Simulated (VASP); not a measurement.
Computed with PBE GGA, VASP's PBE PAW potentials (set 64) (plane waves; VASP).

A VASP calculation is set up with these files.

File KPOINTS:
```
Automatic mesh
0
Gamma
6 9 1
0 0 0
```

POSCAR:
```
Zr(100) slab
5.1817180
  1.0000000678   0.0000000000   0.0000000000
  0.0000000000   0.6233113291   0.0000000000
  0.0000000000   0.0000000000   5.0538483956
Zr
8
direct
  0.2500000000   0.5000000000   0.3592601400
  0.7500000000   1.0000000000   0.3262958524
  0.2500000000   1.0000000000   0.4652027254
  0.7500000000   0.5000000000   0.4281451866
  0.2500000000   0.5000000000   0.5718548134
  0.7500000000   1.0000000000   0.5347972746
  0.2500000000   1.0000000000   0.6737041476
  0.7500000000   0.5000000000   0.6407398600
```

**INCAR**
```
! general
SYSTEM  = Zr(100) slab
PREC    = Normal
ENCUT   = 400
LREAL   = .False.
LASPH   = .True.

! electronic loop
EDIFF   = 1E-6
NELM    = 100
NELMIN  = 4
ALGO    = Normal
LMAXMIX = 4

! smearing
ISMEAR  = 1
SIGMA   = 0.1

! functional
GGA     = PE

! output
LWAVE   = .False.
LCHARG  = .False.
LORBIT  = 11
LVHAR   = .True.

! other
LDIPOL  = .True.
IDIPOL  = 3
DIPOL   = 0.5 0.5 0.5
```

POTCAR, in this order: Zr_sv (PBE.64 set). Program: vasp_std. Read from the step before: WAVECAR.

The resulting files:

OSZICAR:
```
       N       E                     dE             d eps       ncg     rms          rms(c)
DAV:   1    -0.646856457185E+02   -0.64686E+02   -0.21393E-04  2956   0.588E-02    0.279E-02
DAV:   2    -0.646857334810E+02   -0.87762E-04   -0.11879E-03  2960   0.127E-01    0.481E-02
DAV:   3    -0.646856122426E+02    0.12124E-03   -0.56454E-04  2996   0.952E-02    0.131E-02
DAV:   4    -0.646856070049E+02    0.52377E-05   -0.50664E-05  2438   0.283E-02    0.206E-03
DAV:   5    -0.646856074322E+02   -0.42724E-06   -0.45798E-06  2318   0.596E-03
   1 F= -.64685607E+02 E0= -.64684909E+02  d E =-.209406E-02
```

OUTCAR:
```
------------------------ aborting loop because EDIFF is reached ----------------------------------------
  FORCE on cell =-STRESS in cart. coord.  units (eV):
  Direction    XX          YY          ZZ          XY          YZ          ZX
  --------------------------------------------------------------------------------------
  Total       -2.8871227     -5.2307407     -0.4590919      0.0000000      0.0000000      0.0000000
  in kB      -10.5542466    -19.1216423     -1.6782690      0.0000000      0.0000000      0.0000000
  external PRESSURE =     -10.4513860 kB  Pullay stress =       0.0000000 kB
  volume of cell :      438.28
      direct lattice vectors                 reciprocal lattice vectors
     5.181718351  0.000000000  0.000000000     0.192986174  0.000000000  0.000000000
     0.000000000  3.229823534  0.000000000     0.000000000  0.309614439  0.000000000
     0.000000000  0.000000000 26.187617201     0.000000000  0.000000000  0.038185987
 POSITION                                       TOTAL-FORCE (eV/Angst)
 -----------------------------------------------------------------------------------
      1.29543      1.61491      9.40817         0.000000     -0.000000     -0.008904
      3.88629      0.00000      8.54491         0.000000      0.000000      0.014431
      1.29543      0.00000     12.18255         0.000000      0.000000     -0.010630
      3.88629      1.61491     11.21210        -0.000000      0.000000      0.024910
      1.29543      1.61491     14.97551         0.000000      0.000000     -0.024910
      3.88629      0.00000     14.00507        -0.000000      0.000000      0.010630
      1.29543      0.00000     17.64271         0.000000      0.000000     -0.014431
      3.88629      1.61491     16.77945        -0.000000      0.000000      0.008904
 -----------------------------------------------------------------------------------
    total drift:                               -0.000000     -0.000000     -0.000000
  FREE ENERGIE OF THE ION-ELECTRON SYSTEM (eV)
  ---------------------------------------------------
  free  energy   TOTEN  =       -64.6856074322 eV

  energy  without entropy=      -64.6835133687  energy(sigma->0) =      -64.68490941

 total charge

# of ion       s       p       d       tot
------------------------------------------
    1        2.232   5.947   1.626   9.804
    2        2.244   5.917   1.655   9.815
    3        2.233   5.959   1.621   9.813
    4        2.234   5.964   1.627   9.826
    5        2.234   5.964   1.627   9.826
    6        2.233   5.959   1.621   9.813
    7        2.244   5.917   1.655   9.815
    8        2.232   5.947   1.626   9.804
--------------------------------------------------
tot         17.885  47.574  13.058  78.516
```
(Selected blocks of OUTCAR.)

The cell is a thin slab with vacuum, built from Zr (hcp): (100) face.
